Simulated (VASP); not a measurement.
# SiGeH2 in VASP: a series of runs

One slab, SiGeH2, is run at these levels: PBE+D3(BJ); tasks: single point.

Program: VASP 6.6.1. These are calculated values, not measurements. Logs are shortened: lines on timing, memory, paths and dates and some standing lists are left out, and cuts for length are marked.

### Step 1. The cell of the first run

The cell holds a slab with vacuum, 8 atoms: a = 3.948 Å, b = 3.948 Å, c = 25.060 Å, α = 90.00°, β = 90.00°, γ = 120.00°.

The cell was built by a generator and needn't be a form met in nature.

### Step 2. Single point, PBE+D3(BJ) (upper layer slid by (4/6, 2/6) of the cell)

INCAR

```
SYSTEM = SiGeH2
PREC = Accurate
ENCUT = 520
EDIFF = 1E-6
ISMEAR = 0
SIGMA = 0.05
LREAL = .FALSE.
LASPH = .TRUE.
NELM = 80
ALGO = Fast
ISIF = 2
LWAVE = .FALSE.
LCHARG = .FALSE.
LDIPOL = .TRUE.
IDIPOL = 3
DIPOL = 0.5 0.5 0.383
GGA = PE
IVDW = 12
NBANDS = 30
```

KPOINTS

```
regular mesh
0
G
  9 9 1
  0 0 0
```

POSCAR

```
SiGeH2
1.0
    3.9484796475      0.0000000000      0.0000000000
   -1.9742398237      3.4194836811      0.0000000000
    0.0000000000      0.0000000000     25.0598163133
Si Ge H
2 2 4
Direct
    0.3333333333      0.6666666667      0.2705394201
    0.6666666667      1.3333333333      0.5251266077
    0.6666666667      0.3333333333      0.2413553677
    1.0000000000      1.0000000000      0.4959425553
    0.3333333333      0.6666666667      0.3304057800
    0.6666666667      0.3333333333      0.1795703505
    0.6666666667      1.3333333333      0.5849929676
    1.0000000000      1.0000000000      0.4341575381
```

Potentials or basis: VASP PAW PBE potentials, release 64 (Si, Ge_d, H).

Started as:

```
> cat potpaw_PBE.64/Si/POTCAR potpaw_PBE.64/Ge_d/POTCAR potpaw_PBE.64/H/POTCAR > POTCAR
> mpirun -np 1 vasp_std > vasp.out
```

OUTCAR:

```text
SYSTEM = SiGeH2
   PREC = Accurate
   ENCUT = 520
   EDIFF = 1E-6
   ISMEAR = 0
   LREAL = .FALSE.
   LASPH = .TRUE.
   NELM = 80
   ISIF = 2
   GGA = PE
   IVDW = 12
 IVDW          = 12

 ion  position               nearest neighbor table
   1  0.333  0.667  0.271-   5 1.50   3 2.39   3 2.39   3 2.39
   2  0.667  0.333  0.525-   7 1.50   4 2.39   4 2.39   4 2.39
   3  0.667  0.333  0.241-   6 1.55   1 2.39   1 2.39   1 2.39
   4  0.000  0.000  0.496-   8 1.55   2 2.39   2 2.39   2 2.39
   5  0.333  0.667  0.330-   1 1.50
   6  0.667  0.333  0.180-   3 1.55
   7  0.667  0.333  0.585-   2 1.50
   8  0.000  0.000  0.434-   4 1.55

  LATTYP: Found a hexagonal cell.
 ALAT       =     3.9484796475
 C/A-ratio  =     6.3467001354

  Lattice vectors:

 A1 = (   3.9484796475,   0.0000000000,   0.0000000000)
 A2 = (  -1.9742398237,   3.4194836811,   0.0000000000)
 A3 = (   0.0000000000,   0.0000000000,  25.0598163133)

Analysis of symmetry for initial positions (statically):
=====================================================================
 Subroutine PRICEL returns:
 Original cell was already a primitive cell.

 Routine SETGRP: Setting up the symmetry group for a
 hexagonal supercell.

 Subroutine GETGRP returns: Found  6 space group operations
 (whereof  6 operations were pure point group operations)
 out of a pool of 24 trial point group operations.

The static configuration has the point symmetry C_3v.

Analysis of symmetry for dynamics (positions and initial velocities):
=====================================================================
 Subroutine PRICEL returns:
 Original cell was already a primitive cell.

 Routine SETGRP: Setting up the symmetry group for a
 hexagonal supercell.

 Subroutine GETGRP returns: Found  6 space group operations
 (whereof  6 operations were pure point group operations)
 out of a pool of 24 trial point group operations.

The dynamic configuration has the point symmetry C_3v.

 Subroutine INISYM returns: Found  6 space group operations
 (whereof  6 operations are pure point group operations),
 and found     1 'primitive' translations

----------------------------------------------------------------------------------------

                                     Primitive cell

  volume of cell :     338.3517

  direct lattice vectors                    reciprocal lattice vectors
     3.948479648  0.000000000  0.000000000     0.253262037  0.146220905  0.000000000
    -1.974239824  3.419483681  0.000000000     0.000000000  0.292441811  0.000000000
     0.000000000  0.000000000 25.059816313     0.000000000  0.000000000  0.039904522

  length of vectors
     3.948479648  3.948479648 25.059816313     0.292441811  0.292441811  0.039904522

  position of ions in fractional coordinates (direct lattice)
     0.333333333  0.666666667  0.270539420
     0.666666667  0.333333333  0.525126608
     0.666666667  0.333333333  0.241355368
     0.000000000  0.000000000  0.495942555
     0.333333333  0.666666667  0.330405780
     0.666666667  0.333333333  0.179570351
     0.666666667  0.333333333  0.584992968
     0.000000000  0.000000000  0.434157538

  ion indices of the primitive-cell ions
   primitive index   ion index
                 1           1
                 2           2
                 3           3
                 4           4
                 5           5
                 6           6
                 7           7
                 8           8

----------------------------------------------------------------------------------------

 KPOINTS: regular mesh

Automatic generation of k-mesh.
 Grid dimensions read from file:
 generate k-points for:    9    9    1

 Generating k-lattice:

  Cartesian coordinates                     Fractional coordinates (reciprocal lattice)
     0.028140226  0.016246767  0.000000000     0.111111111  0.000000000  0.000000000
     0.000000000  0.032493535  0.000000000     0.000000000  0.111111111  0.000000000
     0.000000000  0.000000000  0.039904522     0.000000000  0.000000000  1.000000000

  Length of vectors
     0.032493535  0.032493535  0.039904522

  Shift w.r.t. Gamma in fractional coordinates (k-lattice)
     0.000000000  0.000000000  0.000000000

 Subroutine IBZKPT returns following result:
 ===========================================

 Found     12 irreducible k-points:

 Following reciprocal coordinates:
            Coordinates               Weight
  0.000000  0.000000  0.000000      1.000000
  0.111111  0.000000  0.000000      6.000000
  0.222222  0.000000  0.000000      6.000000
  0.333333  0.000000  0.000000      6.000000
  0.444444  0.000000  0.000000      6.000000
  0.111111  0.111111  0.000000      6.000000
  0.222222  0.111111  0.000000     12.000000
  0.333333  0.111111  0.000000     12.000000
  0.444444  0.111111  0.000000      6.000000
  0.222222  0.222222  0.000000      6.000000
  0.333333  0.222222  0.000000     12.000000
  0.333333  0.333333  0.000000      2.000000
   k-points           NKPTS =     12   k-points in BZ     NKDIM =     12   number of bands    NBANDS=     30
   number of dos      NEDOS =    301   number of ions     NIONS =      8
   total plane-waves  NPLWV = 172800
   dimension x,y,z NGX =    30 NGY =   30 NGZ =  192
   dimension x,y,z NGXF=    60 NGYF=   60 NGZF=  384
   ions per type =               2   2   4
   NGX,Y,Z   is equivalent  to a cutoff of  12.63, 12.63, 12.74 a.u.
   NGXF,Y,Z  is equivalent  to a cutoff of  25.26, 25.26, 25.47 a.u.
 SYSTEM =  SiGeH2
   PREC   = accura    normal or accurate (medium, high low for compatibility)
   ISTART =      0    job   : 0-new  1-cont  2-samecut
   ICHARG =      2    charge: 1-file 2-atom 10-const
   ISPIN  =      1    spin polarized calculation?
   LNONCOLLINEAR =      F non collinear calculations
   LSORBIT =      F    spin-orbit coupling
   LASPH  =      T    aspherical Exc in radial PAW
   ENCUT  =  520.0 eV  38.22 Ry    6.18 a.u.   7.34  7.34 46.59*2*pi/ulx,y,z
   NELM   =     80;   NELMIN=  2; NELMDL= -5     # of ELM steps
   EDIFF  = 0.1E-05   stopping-criterion for ELM
   LREAL  =      F    real-space projection
[... 7 lines left out ...]
   TEBEG  =    0.0;   TEEND  =   0.0 temperature during run
   PSTRESS=    0.0 pullay stress
   NELECT =      40.0000    total number of electrons
   NUPDOWN=      -1.0000    fix difference up-down
   EMIN   =  10.00;   EMAX   =-10.00  energy-range for DOS
   EFERMI =   0.00;   METHOD = LEGACY
   ISMEAR =     0;   SIGMA  =   0.05  broadening in eV -4-tet -1-fermi 0-gaus
   EFERMI_NEDOS =   21; number of points for ismear=-14 and -15
   IALGO  =     68    algorithm
   IMIX   =      4    mixing-type and parameters
     AMIX     =   0.40;   BMIX     =  1.00
     AMIX_MAG =   1.60;   BMIX_MAG =  1.00
  volume/ion in A,a.u.               =      42.29       285.41
  Fermi-wavevector in a.u.,A,eV,Ry     =   0.803474  1.518346  8.783529  0.645571
  Thomas-Fermi vector in A             =   1.911349
   LORBIT       =      0    0 simple, 1 ext, 2 COOP (PROOUT), +10 PAW based schemes
   GGA     = PE    functional components
   LHFCALC =     F    Hartree Fock is set to
   AEXX    =    0.0000 exact exchange contribution
   IVDW    =    12    specifies the selected vdW correction
   LEPSILON=     F    determine dielectric tensor
   LRPA    =     F    only Hartree local field effects (RPA)
 non-spin polarized calculation
 RMM-DIIS sequential band-by-band and
 Gauss-broadening in eV      SIGMA  =   0.05
  energy-cutoff  :      520.00
  volume of cell :      338.35
 maximum number of plane-waves:      9183
 NGX is ok and might be reduce to    30
   NGX = 15   NGY = 15   NGZ = 93

 dipolmoment           0.000000      0.000000      0.006968 electrons x Angstroem

 number of electron      40.0000005 magnetization

 dipolmoment           0.000000      0.000000     -0.003768 electrons x Angstroem

 Free energy of the ion-electron system (eV)
  ---------------------------------------------------
  ext. energy  EPLUGINS =         0.00000000
  ---------------------------------------------------
  free energy    TOTEN  =       -32.86094941 eV

  energy without entropy =      -32.86094941  energy(sigma->0) =      -32.86094941

 E-fermi :  -2.0538     XC(G=0):  -3.7246

 val. band max:       -2.3465223447   @ k =   0.0000   0.0000   0.0000
 cond. band min:      -0.4879656523   @ k =   0.0000   0.0000   0.0000
 fundamental gap:      1.8585566924
 Fermi energy:        -2.0537986681

 k-point     1 :       0.0000    0.0000    0.0000
  band No.  band energies     occupation
      1     -26.0261      2.00000
      2     -26.0169      2.00000
      3     -26.0169      2.00000
      4     -26.0007      2.00000
      5     -25.9915      2.00000
      6     -25.9915      2.00000
[... 22 lines left out ...]
     29       2.3282      0.00000
     30       3.3453      0.00000

 k-point     2 :       0.1111    0.0000    0.0000
  band No.  band energies     occupation
      1     -26.0256      2.00000
      2     -26.0170      2.00000
      3     -26.0159      2.00000
      4     -26.0002      2.00000
      5     -25.9916      2.00000
      6     -25.9906      2.00000
[... 22 lines left out ...]
     29       2.5487      0.00000
     30       3.4023      0.00000

 k-point     3 :       0.2222    0.0000    0.0000
  band No.  band energies     occupation
      1     -26.0245      2.00000
      2     -26.0171      2.00000
      3     -26.0135      2.00000
      4     -25.9991      2.00000
      5     -25.9917      2.00000
      6     -25.9882      2.00000
[... 22 lines left out ...]
     29       3.2350      0.00000
     30       3.4094      0.00000

 k-point     4 :       0.3333    0.0000    0.0000
  band No.  band energies     occupation
      1     -26.0239      2.00000
      2     -26.0166      2.00000
      3     -26.0108      2.00000
      4     -25.9985      2.00000
      5     -25.9912      2.00000
      6     -25.9855      2.00000
[... 22 lines left out ...]
     29       3.9590      0.00000
     30       4.0367      0.00000

 k-point     5 :       0.4444    0.0000    0.0000
  band No.  band energies     occupation
      1     -26.0238      2.00000
      2     -26.0160      2.00000
      3     -26.0091      2.00000
      4     -25.9984      2.00000
      5     -25.9906      2.00000
      6     -25.9837      2.00000
[... 22 lines left out ...]
     29       4.2145      0.00000
     30       4.7269      0.00000

 k-point     6 :       0.1111    0.1111    0.0000
  band No.  band energies     occupation
      1     -26.0247      2.00000
      2     -26.0172      2.00000
      3     -26.0142      2.00000
      4     -25.9993      2.00000
      5     -25.9918      2.00000
      6     -25.9889      2.00000
[... 22 lines left out ...]
     29       3.3385      0.00000
     30       3.5037      0.00000

 k-point     7 :       0.2222    0.1111    0.0000
  band No.  band energies     occupation
      1     -26.0236      2.00000
      2     -26.0171      2.00000
      3     -26.0119      2.00000
      4     -25.9982      2.00000
      5     -25.9917      2.00000
      6     -25.9865      2.00000
[... 22 lines left out ...]
     29       3.6594      0.00000
     30       3.9702      0.00000

 k-point     8 :       0.3333    0.1111    0.0000
  band No.  band energies     occupation
      1     -26.0231      2.00000
      2     -26.0164      2.00000
      3     -26.0100      2.00000
      4     -25.9977      2.00000
      5     -25.9910      2.00000
      6     -25.9846      2.00000
[... 22 lines left out ...]
     29       4.2444      0.00000
     30       4.5365      0.00000

 k-point     9 :       0.4444    0.1111    0.0000
  band No.  band energies     occupation
      1     -26.0230      2.00000
      2     -26.0160      2.00000
      3     -26.0093      2.00000
      4     -25.9976      2.00000
      5     -25.9906      2.00000
      6     -25.9839      2.00000
[... 22 lines left out ...]
     29       4.6289      0.00000
     30       5.1921      0.00000

 k-point    10 :       0.2222    0.2222    0.0000
  band No.  band energies     occupation
      1     -26.0222      2.00000
      2     -26.0169      2.00000
      3     -26.0106      2.00000
      4     -25.9967      2.00000
      5     -25.9915      2.00000
      6     -25.9852      2.00000
[... 22 lines left out ...]
     29       3.2400      0.00000
     30       3.4378      0.00000

 k-point    11 :       0.3333    0.2222    0.0000
  band No.  band energies     occupation
      1     -26.0213      2.00000
      2     -26.0162      2.00000
      3     -26.0103      2.00000
      4     -25.9959      2.00000
      5     -25.9909      2.00000
      6     -25.9849      2.00000
[... 22 lines left out ...]
     29       4.7747      0.00000
     30       4.9709      0.00000

 k-point    12 :       0.3333    0.3333    0.0000
  band No.  band energies     occupation
      1     -26.0203      2.00000
      2     -26.0160      2.00000
      3     -26.0109      2.00000
      4     -25.9948      2.00000
      5     -25.9906      2.00000
      6     -25.9855      2.00000
[... 22 lines left out ...]
     29       4.7664      0.00000
     30       4.8135      0.00000

------------------------ aborting loop because EDIFF is reached ----------------------------------------

 vacuum level on the upper side and lower side of the slab       (xc-potential included)        -0.178        -0.129

 Edisp (eV)   -0.76154

 E8    (eV) :    -0.3062

  FORCE on cell =-STRESS in cart. coord.  units (eV):
  Direction    XX          YY          ZZ          XY          YZ          ZX
  --------------------------------------------------------------------------------------
  -------------------------------------------------------------------------------------
  Total      -0.17695    -0.17695    -0.43872    -0.00000     0.00000     0.00000
  in kB      -0.83792    -0.83792    -2.07745    -0.00000     0.00000     0.00000
  external pressure =       -1.25 kB  Pullay stress =        0.00 kB

 VOLUME and BASIS-vectors are now :
 -----------------------------------------------------------------------------
  energy-cutoff  :      520.00
  volume of cell :      338.35
      direct lattice vectors                 reciprocal lattice vectors
     3.948479648  0.000000000  0.000000000     0.253262037  0.146220905  0.000000000
    -1.974239824  3.419483681  0.000000000     0.000000000  0.292441811  0.000000000
     0.000000000  0.000000000 25.059816313     0.000000000  0.000000000  0.039904522

 POSITION                                       TOTAL-FORCE (eV/Angst)
 -----------------------------------------------------------------------------------
     -0.00000      2.27966      6.77967        -0.000000      0.000000      0.020951
      1.97424      1.13983     13.15958         0.000000     -0.000000     -0.007979
      1.97424      1.13983      6.04832        -0.000000      0.000000     -0.007076
      0.00000      0.00000     12.42823         0.000000     -0.000000     -0.042130
     -0.00000      2.27966      8.27991         0.000000     -0.000000      0.005689
      1.97424      1.13983      4.50000         0.000000     -0.000000      0.029181
      1.97424      1.13983     14.65982        -0.000000      0.000000     -0.011121
      0.00000      0.00000     10.87991         0.000000     -0.000000      0.012485
 -----------------------------------------------------------------------------------
    total drift:                               -0.000001      0.000001      0.001604

  FREE ENERGIE OF THE ION-ELECTRON SYSTEM (eV)
  ---------------------------------------------------
  free  energy   TOTEN  =       -33.6224903832 eV

  energy  without entropy=      -33.6224903832  energy(sigma->0) =      -33.62249038

 vacuum level on the upper side and lower side of the slab         2.508         2.558
```

It took 2.4 min on 1 thread of Intel Xeon 6975P-C (Granite Rapids), shared host; peak memory 0.45 GiB.

What came out:

```
Free energy                : -33.6225 eV
Largest force              : 0.042 eV/Å
Band gap on the k mesh     : 1.86 eV, direct
Dispersion energy per atom : -0.095 eV
```

Forces on the atoms (eV/Å):
```
Si   0.000  0.000  0.021
Si   0.000  0.000 -0.008
Ge   0.000  0.000 -0.007
Ge   0.000  0.000 -0.042
H    0.000  0.000  0.006
H    0.000  0.000  0.029
H    0.000  0.000 -0.011
H    0.000  0.000  0.012
```

Levels at points of the mesh, in eV from the valence-band top:
```
           k point  band 18  band 19  band 20  band 21  band 22  band 23
(0.00, 0.00, 0.00)    -0.03     0.00     0.00     1.86     1.90     3.79
```

### Step 3. Single point, PBE+D3(BJ) (upper layer slid by (1/6, 2/6) of the cell)

INCAR

```
  PREC = Accurate
  ENCUT = 520
  EDIFF = 1E-6
  ISMEAR = 0
  SIGMA = 0.05
  LREAL = False
  LASPH = True
  NELM = 60
  ALGO = Fast
  ISIF = 2
  LWAVE = False
  LCHARG = True
  LDIPOL = True
  IDIPOL = 3
  DIPOL = 0.5 0.5 0.383
  GGA = PE
  IVDW = 12
  LELF = True
  LVHAR = True
  LVACPOTAV = True
  NBANDS = 30
```

KPOINTS

```
regular mesh
0
Gamma
  9 9 1
```

POSCAR

```
SiGeH2
1.0
    3.9484796475      0.0000000000      0.0000000000
   -1.9742398237      3.4194836811      0.0000000000
    0.0000000000      0.0000000000     25.0598163133
Si Ge H
2 2 4
Direct
    0.3333333333      0.6666666667      0.2705394201
    0.1666666667      1.3333333333      0.5251266077
    0.6666666667      0.3333333333      0.2413553677
    0.5000000000      1.0000000000      0.4959425553
    0.3333333333      0.6666666667      0.3304057800
    0.6666666667      0.3333333333      0.1795703505
    0.1666666667      1.3333333333      0.5849929676
    0.5000000000      1.0000000000      0.4341575381
```

Potentials or basis: VASP PAW PBE potentials, release 64 (Si, Ge_d, H).

Started as:

```
> cat potpaw_PBE.64/Si/POTCAR potpaw_PBE.64/Ge_d/POTCAR potpaw_PBE.64/H/POTCAR > POTCAR
> mpirun -np 1 vasp_std > vasp.out
```

Run time: 7.2 min. Hardware: 1 thread of Intel Xeon 6975P-C (Granite Rapids), shared host; peak memory 0.54 GiB.

It converged, with:

| Quantity | Value |
| --- | --- |
| Free energy | -33.6230 eV |
| Largest force | 0.039 eV/Å |
| Band gap on the k mesh | 1.86 eV, direct |
| Dispersion energy per atom | -0.095 eV |
| Ionisation potential of the upper face | 4.98 eV |

Forces on the atoms (eV/Å):
```
Si   0.000 -0.001  0.018
Si   0.000  0.000 -0.007
Ge   0.000  0.000 -0.007
Ge   0.000  0.001 -0.039
H    0.000  0.002  0.006
H    0.000  0.000  0.029
H    0.000  0.000 -0.011
H    0.000 -0.002  0.013
```

Levels at points of the mesh, in eV from the valence-band top:
| k point | band 17 | band 18 | band 19 | band 20 | band 21 | band 22 | band 23 | band 24 |
| --- | --- | --- | --- | --- | --- | --- | --- | --- |
| (0.00, 0.00, 0.00) | -0.02 | -0.02 | 0.00 | 0.00 | 1.86 | 1.90 | 3.78 | 4.03 |
